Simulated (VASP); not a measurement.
Data:

```
CELL_PARAMETERS angstrom
      2.16515    -3.75014     0.00000
      2.16515     3.75014     0.00000
      0.00000     0.00000     7.40816
ATOMIC_POSITIONS crystal
  Cd 0.00000 0.00000 0.00000
  I  0.30667 0.69333 0.23190
  I  0.66667 0.33333 0.76810
```

Level of theory: PBE GGA, VASP's PBE PAW potentials (set 64) (plane waves; VASP). Run with 480 eV cut-off, 6×6×4 Γ-centred mesh, Gaussian smearing of 0.050 eV, potentials Cd I.

Without a dispersion term in the relaxation, distances and binding between the weakly bound layers, chains or molecules are unreliable, and so is what depends on them.

Task: Which forces act on the atoms, in eV/Å?

Result: 
| atom | Fx | Fy | Fz |
|---|---|---|---|
| Cd1 | 0.000 | 0.244 | -0.096 |
| I2 | 0.000 | -0.245 | 0.107 |
| I3 | 0.000 | 0.001 | -0.012 |

Task: Give the stress tensor in GPa (positive for a compressed cell).

Result: 
```
 0.30   0.00   0.00
 0.00   0.26  -0.52
 0.00  -0.52   0.45
```
The pressure is its mean diagonal, 0.34 GPa.

The compound is CdI2 in the 1T layered structure. This cell was strained or had an atom moved on purpose.
